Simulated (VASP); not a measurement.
VASP ran on this input.

### POSCAR
```
Y
1
    1.8250000000    -3.1609930000     0.0000000000
    1.8250000000     3.1609930000     0.0000000000
    0.0000000000     0.0000000000     5.7300000000
Y
2
Selective dynamics
Direct
  0.3583008052   0.7074526194   0.2500000000 F F F
  0.6666670000   0.3333330000   0.7500000000 F F F
```

### KPOINTS
```
Automatic mesh
0
Gamma
9 9 5
0 0 0
```

**INCAR**
```
SYSTEM = Y
PREC = Accurate
ENCUT = 400
EDIFF = 1E-6
NELM = 100
ALGO = Normal
LREAL = .FALSE.
LASPH = .TRUE.
ISMEAR = 1
SIGMA = 0.1
GGA = PE
LMAXMIX = 4
LWAVE = .FALSE.
LCHARG = .FALSE.
ISIF = 2
IBRION = 2
NSW = 40
EDIFFG = -0.01
```

POTCAR, in this order: Y_sv (PBE.64 set). Program: vasp_std.

Output

File standard output:
```
 POSCAR found type information on POSCAR Y
 POSCAR found :  1 types and       2 ions
 Reading from existing POTCAR
 Reading from existing POTCAR
 LDA part: xc-table for (Slater+PW92), standard interpolation
 POSCAR, INCAR and KPOINTS ok, starting setup
 WAVECAR not read
 entering main loop
       N       E                     dE             d eps       ncg     rms          rms(c)
DAV:   1     0.762999625137E+02    0.76300E+02   -0.10257E+04  3722   0.115E+03
DAV:   2    -0.611362799853E+01   -0.82414E+02   -0.81534E+02  4625   0.252E+02
DAV:   3    -0.131289105117E+02   -0.70153E+01   -0.69369E+01  7045   0.440E+01
DAV:   4    -0.132501171536E+02   -0.12121E+00   -0.12107E+00  4135   0.677E+00
DAV:   5    -0.132536565934E+02   -0.35394E-02   -0.35392E-02  5346   0.855E-01    0.330E+01
DAV:   6    -0.129186187959E+02    0.33504E+00   -0.44437E-01  3718   0.478E+00    0.204E+01
DAV:   7    -0.128614207693E+02    0.57198E-01   -0.86063E-01  4678   0.614E+00    0.177E+00
DAV:   8    -0.128516793057E+02    0.97415E-02   -0.17851E-01  4530   0.272E+00    0.122E+00
DAV:   9    -0.128505514054E+02    0.11279E-02   -0.39119E-03  5553   0.445E-01    0.343E-01
DAV:  10    -0.128506966003E+02   -0.14519E-03   -0.19591E-03  3816   0.460E-01    0.383E-01
DAV:  11    -0.128506201918E+02    0.76409E-04   -0.16609E-04  4378   0.130E-01    0.273E-02
DAV:  12    -0.128506166353E+02    0.35565E-05   -0.25700E-05  4461   0.499E-02    0.268E-02
DAV:  13    -0.128506184076E+02   -0.17724E-05   -0.68546E-06  4096   0.275E-02    0.161E-03
DAV:  14    -0.128506184874E+02   -0.79767E-07   -0.13903E-07  2349   0.258E-03
   1 F= -.12850618E+02 E0= -.12850232E+02  d E =-.128506E+02
 curvature:   0.00 expect dE= 0.000E+00 dE for cont linesearch  0.000E+00
 trial: gam= 0.00000 g(F)=  0.000E+00 g(S)=  0.000E+00 ort = 0.000E+00 (trialstep = 0.100E+01)
 search vector abs. value=  0.100E-09
 reached required accuracy - stopping structural energy minimisation
```

**OUTCAR**
```
------------------------ aborting loop because EDIFF is reached ----------------------------------------
  FORCE on cell =-STRESS in cart. coord.  units (eV):
  Direction    XX          YY          ZZ          XY          YZ          ZX
  --------------------------------------------------------------------------------------
  Total       -0.0101070     -0.1473440     -0.2698207      0.1613354      0.0000000      0.0000000
  in kB       -0.2449406     -3.5708543     -6.5390515      3.9099332      0.0000000      0.0000000
  external PRESSURE =      -3.4516155 kB  Pullay stress =       0.0000000 kB
  volume of cell :       66.11
      direct lattice vectors                 reciprocal lattice vectors
     1.825000000 -3.160993000  0.000000000     0.273972603 -0.158178142  0.000000000
     1.825000000  3.160993000  0.000000000     0.273972603  0.158178142  0.000000000
     0.000000000  0.000000000  5.730000000     0.000000000  0.000000000  0.174520070
 POSITION                                       TOTAL-FORCE (eV/Angst)
 -----------------------------------------------------------------------------------
      1.94500      1.10367      1.43250        -0.157113     -0.070962     -0.000000
      1.82500     -1.05367      4.29750         0.157113      0.070962      0.000000
 -----------------------------------------------------------------------------------
    total drift:                               -0.000002      0.000006     -0.000000
  FREE ENERGIE OF THE ION-ELECTRON SYSTEM (eV)
  ---------------------------------------------------
  free  energy   TOTEN  =       -12.8506184874 eV

  energy  without entropy=      -12.8494579470  energy(sigma->0) =      -12.85023164

 reached required accuracy - stopping structural energy minimisation
```
(Selected blocks of OUTCAR.)

Problem. The run ends quietly. Is anything wrong with it?

Solution. The cause: selective dynamics freezes every atom. The run ends without an error. Against the sound run, the energy per atom (σ→0) rises by 0.006 eV/atom; the pressure rises by 0.02 GPa; the largest force increases by 0.167 eV/Å. To mend it, correct POSCAR.
### POSCAR
```
Y
1
    1.8250000000    -3.1609930000     0.0000000000
    1.8250000000     3.1609930000     0.0000000000
    0.0000000000     0.0000000000     5.7300000000
Y
2
Direct
  0.3583008052   0.7074526194   0.2500000000
  0.6666670000   0.3333330000   0.7500000000
```
The mended run (PBE GGA, plane waves, VASP's PBE PAW potentials (set 64)) converges, and its OSZICAR ends with
```
   5 F= -.12861783E+02 E0= -.12861608E+02  d E =-.111644E-01
```

The compound is Y in the hcp structure. The cell was not relaxed at this level, atoms are displaced from their ideal sites.
